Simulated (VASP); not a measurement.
# PbO (h-BN type (invented)) (P6_3/mmc) in VASP: vibrations by perturbation theory with PBE

Aim: the vibrations by perturbation theory of PbO (h-BN type (invented)) with PBE.

Program: VASP 6.6.1. These are calculated values, not measurements. Logs are shortened: lines on timing, memory, paths and dates and some standing lists are left out, and cuts for length are marked.

## 1. The cell of the first run

Symmetry: P6_3/mmc, No. 194, hexagonal system. Conventional cell: a = 4.234 Å, b = 4.234 Å, c = 5.278 Å, α = 90.00°, β = 90.00°, γ = 120.00°. Pb (site symmetry -6m2) has 5 O at 2.44 to 2.64 Å within 3.2 Å. Within 3.2 Å of O (site symmetry -6m2) lie 5 Pb at 2.44 to 2.64 Å.

## 2. Vibrations by perturbation theory, PBE

INCAR reads:

```
SYSTEM = PbO
PREC = Accurate
ENCUT = 520
EDIFF = 1E-8
ISMEAR = 0
SIGMA = 0.01
LREAL = .FALSE.
LASPH = .TRUE.
NELM = 100
ALGO = Normal
ISIF = 2
LWAVE = .FALSE.
LCHARG = .FALSE.
GGA = PE
NBANDS = 28
IBRION = 8
NSW = 1
LEPSILON = .TRUE.
```

KPOINTS reads:

```
regular mesh
0
G
  6 6 6
  0 0 0
```

POSCAR reads:

```
PbO
1.0
    4.2340198000      0.0000000000      0.0000000000
   -2.1170099000      3.6667687070      0.0000000000
    0.0000000000      0.0000000000      5.2776226150
Pb O
2 2
Direct
    0.3333333333      0.6666666667      0.2500000000
    0.6666666667      0.3333333333      0.7500000000
    0.6666666667      0.3333333333      0.2500000000
    0.3333333333      0.6666666667      0.7500000000
```

Potentials or basis: VASP PAW PBE potentials, release 64 (Pb_d, O).

Run with:

```bash
$ cat potpaw_PBE.64/Pb_d/POTCAR potpaw_PBE.64/O/POTCAR > POTCAR
$ mpirun -np 1 vasp_std > vasp.out
```

OUTCAR:

```text
SYSTEM = PbO
   PREC = Accurate
   ENCUT = 520
   EDIFF = 1E-8
   ISMEAR = 0
   LREAL = .FALSE.
   LASPH = .TRUE.
   NELM = 100
   ISIF = 2
   GGA = PE
   IBRION = 8
   NSW = 1
   LEPSILON = .TRUE.

 ion  position               nearest neighbor table
   1  0.333  0.667  0.250-   3 2.44   3 2.44   3 2.44   4 2.64   4 2.64   2 3.60   2 3.60   2 3.60
                             2 3.60   2 3.60   2 3.60
   2  0.667  0.333  0.750-   4 2.44   4 2.44   4 2.44   3 2.64   3 2.64   1 3.60   1 3.60   1 3.60
                             1 3.60   1 3.60   1 3.60
   3  0.667  0.333  0.250-   1 2.44   1 2.44   1 2.44   2 2.64   2 2.64
   4  0.333  0.667  0.750-   2 2.44   2 2.44   2 2.44   1 2.64   1 2.64

  LATTYP: Found a hexagonal cell.
 ALAT       =     4.2340198000
 C/A-ratio  =     1.2464803814

  Lattice vectors:

 A1 = (   4.2340198000,   0.0000000000,   0.0000000000)
 A2 = (  -2.1170099000,   3.6667687070,   0.0000000000)
 A3 = (   0.0000000000,   0.0000000000,   5.2776226150)

Analysis of symmetry for initial positions (statically):
=====================================================================
 Subroutine PRICEL returns:
 Original cell was already a primitive cell.

 Routine SETGRP: Setting up the symmetry group for a
 hexagonal supercell.

 Subroutine GETGRP returns: Found 24 space group operations
 (whereof 12 operations were pure point group operations)
 out of a pool of 24 trial point group operations.

The static configuration has the point symmetry D_3d.
 The point group associated with its full space group is D_6h.

Analysis of symmetry for dynamics (positions and initial velocities):
=====================================================================
 Subroutine PRICEL returns:
 Original cell was already a primitive cell.

 Routine SETGRP: Setting up the symmetry group for a
 hexagonal supercell.

[... 1021 lines left out ...]
 ion    1
    1     2.42875     0.00000     0.00000
    2     0.00000     2.42875     0.00000
    3     0.00000     0.00000     3.50379
 ion    2
    1     2.42875     0.00000     0.00000
    2     0.00000     2.42875     0.00000
    3     0.00000     0.00000     3.50379
 ion    3
    1    -2.42875     0.00000     0.00000
    2     0.00000    -2.42875     0.00000
    3    -0.00000     0.00000    -3.50379
 ion    4
    1    -2.42875     0.00000     0.00000
    2     0.00000    -2.42875     0.00000
    3     0.00000     0.00000    -3.50379

 INTERNAL STRAIN TENSOR FOR ION    4 for displacements in x,y,z  (eV/Angst):
          X           Y           Z          XY          YZ          ZX
  --------------------------------------------------------------------------------
  x     0.00000    -0.00000     0.00000    -1.43452     0.00000     0.00000
  y    -1.43452     1.43452     0.00000     0.00000     0.00000     0.00000
  z     0.00000    -0.00000     0.00000     0.00000     0.00000     0.00000

 SECOND DERIVATIVES (NOT SYMMETRIZED)
 ------------------------------------
               1X          1Y          1Z          2X          2Y          2Z          3X          3Y          3Z          4X          4Y          4Z
  1X    -5.058822    0.000000    0.000000    1.251357    0.000000    0.000000    3.512400   -0.000000    0.000000    0.295065    0.000000    0.000000
  1Y    -0.000000   -5.058822    0.000000    0.000000    1.251357    0.000000    0.000000    3.512400    0.000000    0.000000    0.295065    0.000000
  1Z     0.000000    0.000000   -3.216888   -0.000000    0.000000    3.893133   -0.000000    0.000000    0.438079    0.000000    0.000000   -1.114324
  2X     1.251357    0.000000    0.000000   -5.058822    0.000000    0.000000    0.295065    0.000000    0.000000    3.512400   -0.000000    0.000000
  2Y     0.000000    1.251357    0.000000   -0.000000   -5.058822    0.000000    0.000000    0.295065    0.000000    0.000000    3.512400    0.000000
  2Z    -0.000000    0.000000    3.893133    0.000000    0.000000   -3.216888    0.000000    0.000000   -1.114324   -0.000000    0.000000    0.438079
  3X     3.515391   -0.000000    0.000000    0.292185    0.000000    0.000000   -3.465145    0.000000    0.000000   -0.342431    0.000000    0.000000
  3Y     0.000000    3.515391    0.000000    0.000000    0.292185    0.000000    0.000000   -3.465145    0.000000    0.000000   -0.342431    0.000000
  3Z    -0.000000    0.000000    0.407484   -0.000000   -0.000000   -1.112400    0.000000    0.000000    1.456347    0.000000    0.000000   -0.751430
  4X     0.292185    0.000000    0.000000    3.515391   -0.000000    0.000000   -0.342431    0.000000    0.000000   -3.465145    0.000000    0.000000
  4Y     0.000000    0.292185    0.000000    0.000000    3.515391    0.000000    0.000000   -0.342431    0.000000    0.000000   -3.465145    0.000000
  4Z    -0.000000   -0.000000   -1.112400   -0.000000    0.000000    0.407484    0.000000    0.000000   -0.751430    0.000000    0.000000    1.456347

 Eigenvectors and eigenvalues of the dynamical matrix
 ----------------------------------------------------

   1 f  =    7.915289 THz    49.733231 2PiTHz  264.025638 cm-1    32.734992 meV
             X         Y         Z           dx          dy          dz
     -0.000000  2.444512  1.319406    -0.000000    0.189318    0.000000
      2.117010  1.222256  3.958217    -0.000000    0.189318    0.000000
      2.117010  1.222256  1.319406     0.000001   -0.681292    0.000000
     -0.000000  2.444512  3.958217     0.000001   -0.681292    0.000000
[... 71 lines left out ...]
  12 f/i=    5.891548 THz    37.017689 2PiTHz  196.520896 cm-1    24.365475 meV
             X         Y         Z           dx          dy          dz
     -0.000000  2.444512  1.319406     0.000000    0.000000   -0.105780
      2.117010  1.222256  3.958217     0.000000    0.000000    0.105780
      2.117010  1.222256  1.319406    -0.000000   -0.000000   -0.699150
     -0.000000  2.444512  3.958217     0.000000    0.000000    0.699150

--------------------------------------------------------------------------------------------------------

 MACROSCOPIC STATIC DIELECTRIC TENSOR IONIC CONTRIBUTION
 ------------------------------------------------------
           6.842992    -0.000000     0.000000
          -0.000000     6.842992     0.000000
           0.000000     0.000000     0.000000
 ------------------------------------------------------

 ELASTIC MODULI CONTR FROM IONIC RELAXATION (kBar)
 Direction    XX          YY          ZZ          XY          YZ          ZX
 --------------------------------------------------------------------------------
 XX        -146.5992    146.5992     -0.0000      0.0000      0.0000      0.0000
 YY         146.5992   -146.5992      0.0000     -0.0000     -0.0000      0.0000
 ZZ          -0.0000      0.0000     -0.0000      0.0000      0.0000      0.0000
 XY           0.0000     -0.0000      0.0000   -146.5992     -0.0000      0.0000
 YZ           0.0000     -0.0000      0.0000     -0.0000     -0.0000      0.0000
 ZX           0.0000      0.0000      0.0000      0.0000      0.0000      0.0000
 --------------------------------------------------------------------------------

 PIEZOELECTRIC TENSOR IONIC CONTR  for field in x, y, z        (C/m^2)
          XX          YY          ZZ          XY          YZ          ZX
  --------------------------------------------------------------------------------
  x     0.00000    -0.00000     0.00000    -0.00000     0.00000     0.00000
  y     0.00000    -0.00000     0.00000     0.00000     0.00000     0.00000
  z     0.00000    -0.00000     0.00000     0.00000    -0.00000     0.00000
```

OSZICAR:

```text
N       E                     dE             d eps       ncg     rms          rms(c)
DAV:   1     0.485158438130E+03    0.48516E+03   -0.20134E+04  1568   0.169E+03
DAV:   2     0.421747571939E+02   -0.44298E+03   -0.42571E+03  1596   0.453E+02
DAV:   3    -0.223697595895E+02   -0.64545E+02   -0.62622E+02  2064   0.187E+02
DAV:   4    -0.254408329611E+02   -0.30711E+01   -0.30604E+01  1852   0.426E+01
[... 258 lines left out ...]
RMM:  12    -0.374721018398E+00    0.49955E-07   -0.18201E-08  3297   0.568E-05    0.447E-06
RMM:  13    -0.374720955442E+00    0.62956E-07    0.18660E-08  3465   0.256E-05    0.104E-06
RMM:  14    -0.374720978989E+00   -0.23547E-07    0.57634E-10  3082   0.121E-05    0.608E-07
RMM:  15    -0.374720973614E+00    0.53746E-08    0.41085E-09  2518   0.599E-06    0.101E-07
 Linear response finished
```

It took 11 min on 1 thread of Intel Xeon 6975P-C (Granite Rapids), shared host; peak memory 0.55 GiB.

Results:

- Electronic dielectric tensor (diagonal): 8.05, 8.05, 10.57
- Born charges (mean of the diagonal): Pb +2.79; O -2.79 e
- Highest phonon frequency at Γ, LO-TO splitting left out: 264 cm⁻¹
- Most unstable mode: 197i cm⁻¹

Phonon frequencies in cm⁻¹ (negative: imaginary):
```csv
q point,frequencies
"(0.000, 0.000, 0.000)",-197 -113 0 0 1 60 60 102 240 240 264 264
```

Electronic dielectric tensor:
```
 8.05  0.00  0.00
 0.00  8.05  0.00
 0.00  0.00 10.57
```

Born effective charge tensors (e):
atom 1, Pb
```
2.43 0.00 0.00
0.00 2.43 0.00
0.00 0.00 3.50
```
atom 2, Pb
```
2.43 0.00 0.00
0.00 2.43 0.00
0.00 0.00 3.50
```
atom 3, O
```
-2.43  0.00  0.00
 0.00 -2.43  0.00
 0.00  0.00 -3.50
```
atom 4, O
```
-2.43  0.00  0.00
 0.00 -2.43  0.00
 0.00  0.00 -3.50
```

Caveat: the cell wasn't relaxed at this level first, which shifts response properties; some modes are imaginary; spin-orbit coupling is left out, which moves the levels of the heavy elements.
